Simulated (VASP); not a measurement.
Computed with optB86b-vdW, VASP's PBE PAW potentials (set 64) (plane waves; VASP).

Input for VASP

**KPOINTS**
```
Automatic mesh
0
Gamma
6 6 3
0 0 0
```

**INCAR**
```
SYSTEM = Mg3Sb2
PREC = Accurate
ENCUT = 520
EDIFF = 1E-7
NELM = 100
ALGO = Normal
LREAL = .FALSE.
LASPH = .TRUE.
ISMEAR = 0
SIGMA = 0.05
GGA = MK
PARAM1 = 0.1234
PARAM2 = 1.0
LUSE_VDW = .TRUE.
AGGAC = 0.0
LMAXMIX = 4
LWAVE = .FALSE.
LCHARG = .FALSE.
ISIF = 4
IBRION = 2
NSW = 30
EDIFFG = -0.01
```

POSCAR:
```
Mg3Sb2
1.0
  2.2865267960  -3.9603807436   0.0000000000
  2.2865267960   3.9603807436   0.0000000000
  0.0000000000   0.0000000000   7.2288665712
Mg Sb
3 2
Cartesian
  2.2865267960  -3.9603807436   7.2288665712
  2.2865267960   1.3201295548   4.5736276404
  2.2865267960  -1.3201295548   2.6552389308
  2.2865267960   1.3201295548   1.6279985907
  2.2865267960  -1.3201295548   5.6008679805
```

POTCAR, in this order: Mg Sb (PBE.64 set). Program: vasp_std.

Predict the energy per atom (σ→0).

The energy per atom (σ→0) is -1.355 eV/atom.

OSZICAR:
```
...
DAV:   2    -0.677709040002E+01   -0.69387E-06   -0.69816E-06   492   0.181E-02    0.145E-03
DAV:   3    -0.677709045424E+01   -0.54222E-07   -0.16578E-07   308   0.346E-03
   5 F= -.67770905E+01 E0= -.67770900E+01  d E =-.408159E-04
       N       E                     dE             d eps       ncg     rms          rms(c)
DAV:   1    -0.677711427505E+01   -0.23875E-04   -0.20492E-04   416   0.102E-01    0.356E-03
DAV:   2    -0.677711507278E+01   -0.79773E-06   -0.73607E-06   488   0.186E-02    0.163E-03
DAV:   3    -0.677711516068E+01   -0.87901E-07   -0.18785E-07   336   0.367E-03
   6 F= -.67771152E+01 E0= -.67771147E+01  d E =-.655224E-04
```

The compound is Mg3Sb2 in the a-la2o3 structure. This run relaxes it. Symmetry was kept, so distortions that lower it aren't found.
